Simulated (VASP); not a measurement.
## Si2N2O (space group Cmc2_1): computed properties

Level of theory: LDA (Ceperley-Alder, Perdew-Zunger), VASP's LDA PAW potentials (set 64) (plane waves; VASP).

```yaml
space_group: Cmc2_1 (36)
cell: a = 8.8717 Å, b = 5.4878 Å, c = 4.8391 Å, α = 90.00°, β = 90.00°, γ = 90.00°
volume_per_atom: 11.78 Å³/atom
band gap (over mesh and band path): 4.97 eV
smallest direct gap (over mesh and band path): 4.97 eV
band_edge_character: direct, Γ to Γ
density: 2.82 g/cm³
mean ε∞ (independent particles): 3.52
```

Space group Cmc2₁ (No. 36); a = 8.872 Å, b = 5.488 Å, c = 4.839 Å, α = β = γ = 90.00°

```json
[
 {"atom": "Si", "site": "8b", "symmetry": "1", "x": "0.1771", "y": "0.1505", "z": "0.2707"},
 {"atom": "N", "site": "8b", "symmetry": "1", "x": "0.2806", "y": "0.3765", "z": "0.1153"},
 {"atom": "O", "site": "4a", "symmetry": "m..", "x": "0.0000", "y": "0.2086", "z": "0.2207"}
]
```
(The calculation used a cell of 10 atoms; values per cell refer to that cell.)

The structure comes from a computed database's Si2N2O entry (Cmc2_1). It was relaxed first. Symmetry was kept, so distortions that lower it aren't found.
